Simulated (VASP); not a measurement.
These are PBE GGA with D3 dispersion (Becke-Johnson damping), VASP's PBE PAW potentials (set 64) (plane waves; VASP 6.6.1) values and carry that method's errors.

A VASP calculation is set up with these files.

### INCAR
```
SYSTEM  =  Tb
PREC  =  Accurate; ENCUT  =  520; LREAL  =  F
LASPH  =  T
EDIFF  =  1E-7; NELM  =  100; ALGO  =  Normal
LMAXMIX  =  6
ISMEAR  =  1; SIGMA  =  0.1
GGA  =  PE; IVDW  =  12
IBRION  =  2; NSW  =  30; ISIF  =  4
EDIFFG  =  -0.01
LWAVE  =  F; LCHARG  =  F
```

File POSCAR:
```
Tb
1.0
  1.7520924962  -3.0347127872   0.0000000000
  1.7520924962   3.0347127872   0.0000000000
  0.0000000000   0.0000000000   5.4747507333
Tb
2
Cartesian
  1.7520924962   1.0115729522   1.3686876833
  1.7520924962  -1.0115729522   4.1060630500
```

### KPOINTS
```
Automatic mesh
0
Gamma
12 12 7
0 0 0
```

POTCAR, in this order: Tb_3 (PBE.64 set). Program: vasp_std.

The run wrote:

OSZICAR:
```
       N       E                     dE             d eps       ncg     rms          rms(c)
DAV:   1     0.442844438700E+02    0.44284E+02   -0.89851E+03  1976   0.126E+03
DAV:   2    -0.658968756911E+01   -0.50874E+02   -0.49654E+02  2086   0.265E+02
DAV:   3    -0.893873043894E+01   -0.23490E+01   -0.21799E+01  2666   0.324E+01
DAV:   4    -0.899723164953E+01   -0.58501E-01   -0.56111E-01  2289   0.489E+00
DAV:   5    -0.899871646743E+01   -0.14848E-02   -0.14793E-02  2667   0.626E-01    0.247E+01
DAV:   6    -0.900603965473E+01   -0.73232E-02   -0.19226E-02  2361   0.120E+00    0.148E+01
DAV:   7    -0.901763266983E+01   -0.11593E-01   -0.35392E-02  2305   0.165E+00    0.231E-01
DAV:   8    -0.901735274537E+01    0.27992E-03   -0.19829E-03  2351   0.371E-01    0.661E-02
DAV:   9    -0.901735484264E+01   -0.20973E-05   -0.20201E-04  2421   0.113E-01    0.301E-02
DAV:  10    -0.901734850598E+01    0.63367E-05   -0.28825E-05  2351   0.410E-02    0.334E-02
DAV:  11    -0.901734934996E+01   -0.84398E-06   -0.34229E-06  2276   0.144E-02    0.147E-03
DAV:  12    -0.901734960168E+01   -0.25171E-06   -0.32570E-07  2398   0.471E-03    0.350E-03
DAV:  13    -0.901734948201E+01    0.11966E-06   -0.32257E-08  1328   0.144E-03    0.634E-04
DAV:  14    -0.901734946934E+01    0.12673E-07   -0.61153E-09  1283   0.735E-04
   1 F= -.97992078E+01 E0= -.97994297E+01  d E =-.979921E+01
       N       E                     dE             d eps       ncg     rms          rms(c)
DAV:   1    -0.901948038531E+01   -0.21309E-02   -0.79268E-02  1986   0.208E+00    0.174E-01
DAV:   2    -0.901846702443E+01    0.10134E-02   -0.13609E-03  2336   0.321E-01    0.114E-01
DAV:   3    -0.901802160519E+01    0.44542E-03   -0.57981E-04  2411   0.190E-01    0.585E-02
DAV:   4    -0.901802273819E+01   -0.11330E-05   -0.83726E-05  2505   0.696E-02    0.285E-02
DAV:   5    -0.901802285745E+01   -0.11925E-06   -0.18229E-06  2518   0.105E-02    0.371E-03
DAV:   6    -0.901802276372E+01    0.93726E-07   -0.21590E-07  2184   0.350E-03
   2 F= -.97998689E+01 E0= -.97999140E+01  d E =-.661117E-03
       N       E                     dE             d eps       ncg     rms          rms(c)
DAV:   1    -0.901906054437E+01   -0.10377E-02   -0.47098E-02  1986   0.161E+00    0.134E-01
DAV:   2    -0.901845553557E+01    0.60501E-03   -0.81084E-04  2296   0.248E-01    0.896E-02
DAV:   3    -0.901819235556E+01    0.26318E-03   -0.33829E-04  2411   0.145E-01    0.479E-02
DAV:   4    -0.901819253859E+01   -0.18303E-06   -0.49686E-05  2506   0.537E-02    0.225E-02
DAV:   5    -0.901819255488E+01   -0.16290E-07   -0.10914E-06  2500   0.821E-03    0.243E-03
DAV:   6    -0.901819249426E+01    0.60628E-07   -0.12123E-07  1638   0.269E-03
   3 F= -.98000301E+01 E0= -.97999380E+01  d E =-.822342E-03
```

### OUTCAR
```
------------------------ aborting loop because EDIFF is reached ----------------------------------------
 Edisp (eV)   -0.78184
  FORCE on cell =-STRESS in cart. coord.  units (eV):
  Direction    XX          YY          ZZ          XY          YZ          ZX
  --------------------------------------------------------------------------------------
  Total       0.91200     0.91200     0.91673     0.00000     0.00000     0.00000
  in kB      25.09788    25.09787    25.22801     0.00000     0.00000     0.00000
  external pressure =       25.14 kB  Pullay stress =        0.00 kB
  volume of cell :       58.22
      direct lattice vectors                 reciprocal lattice vectors
     1.746118647 -3.024365748  0.000000000     0.286349385 -0.165323920  0.000000000
     1.746118647  3.024365748  0.000000000     0.286349385  0.165323920 -0.000000000
     0.000000000  0.000000000  5.512275479     0.000000000  0.000000000  0.181413285
 POSITION                                       TOTAL-FORCE (eV/Angst)
 -----------------------------------------------------------------------------------
      1.74612      1.00812      1.37807        -0.000000      0.000000      0.000000
      1.74612     -1.00812      4.13421         0.000000     -0.000000      0.000000
 -----------------------------------------------------------------------------------
    total drift:                                0.000000      0.000100     -0.000011
  FREE ENERGIE OF THE ION-ELECTRON SYSTEM (eV)
  ---------------------------------------------------
  free  energy   TOTEN  =        -9.8000301488 eV

  energy  without entropy=       -9.7997536679  energy(sigma->0) =       -9.79993799

 reached required accuracy - stopping structural energy minimisation
```
(Selected blocks of OUTCAR.)

**CONTCAR**
```
Tb
   1.00000000000000
     1.7461186473600261   -3.0243657476837593    0.0000000000000000
     1.7461186473600261    3.0243657476837593    0.0000000000000000
     0.0000000000000000    0.0000000000000000    5.5122754790177915
  Tb
     2
Direct
     0.3333330000000032    0.6666669999999968    0.2500000000000000
     0.6666669999999968    0.3333330000000032    0.7500000000000000
```

**OUTCAR**
```
 val. band max:        3.7394327803   @ k =   0.3333   0.1667   0.1429

 cond. band min:       3.7546631861   @ k =   0.2500   0.0000   0.0000


 Fermi energy:         3.7447821012

 k-point     1 :       0.0000    0.0000    0.0000
  band No.  band energies     occupation
      1     -19.1727      2.00000
      2     -18.3175      2.00000
      3     -18.3175      2.00000
      4     -18.1657      2.00000
      5     -18.1657      2.00000
      6     -18.1200      2.00000
      7      -1.3258      2.00000
      8       1.4373      2.00000
      9       5.5276     -0.00000
     10       5.5747     -0.00000
     11       5.5747     -0.00000
     12       5.8995      0.00000
     13       6.3541      0.00000

 k-point     2 :       0.0833   -0.0000    0.0000
  band No.  band energies     occupation
      1     -19.1510      2.00000
      2     -18.3648      2.00000
      3     -18.3332      2.00000
      4     -18.2160      2.00000
      5     -18.1716      2.00000
      6     -18.1299      2.00000
      7      -1.1363      2.00000
      8       1.6187      2.00000
      9       5.1243     -0.00000
     10       5.2321     -0.00000
     11       5.7545      0.00000
     12       6.1263      0.00000
     13       6.2527      0.00000

 k-point     3 :       0.1667   -0.0000    0.0000
  band No.  band energies     occupation
      1     -19.0889      2.00000
      2     -18.4940      2.00000
      3     -18.3747      2.00000
      4     -18.3484      2.00000
      5     -18.1889      2.00000
      6     -18.1600      2.00000
      7      -0.6034      2.00000
      8       2.0892      2.00000
      9       4.4931     -0.00000
     10       4.5278     -0.00000
     11       5.6723     -0.00000
     12       6.2847      0.00000
     13       6.3106      0.00000

 k-point     4 :       0.2500    0.0000    0.0000
  band No.  band energies     occupation
      1     -18.9947      2.00000
      2     -18.6697      2.00000
      3     -18.5189      2.00000
...
```

The 4f electrons are frozen in the core of the lanthanide potential, so 4f levels and their magnetism are missing, and the run isn't spin-polarised. Tb is a metal: the "val. band max" and "cond. band min" lines only give the mesh levels next to the Fermi energy, not a gap.

The crystal is elemental Tb in the hcp structure. This cell is one point of a volume scan, at 0.94 of the reference volume. Symmetry was kept, so distortions that lower it aren't found.
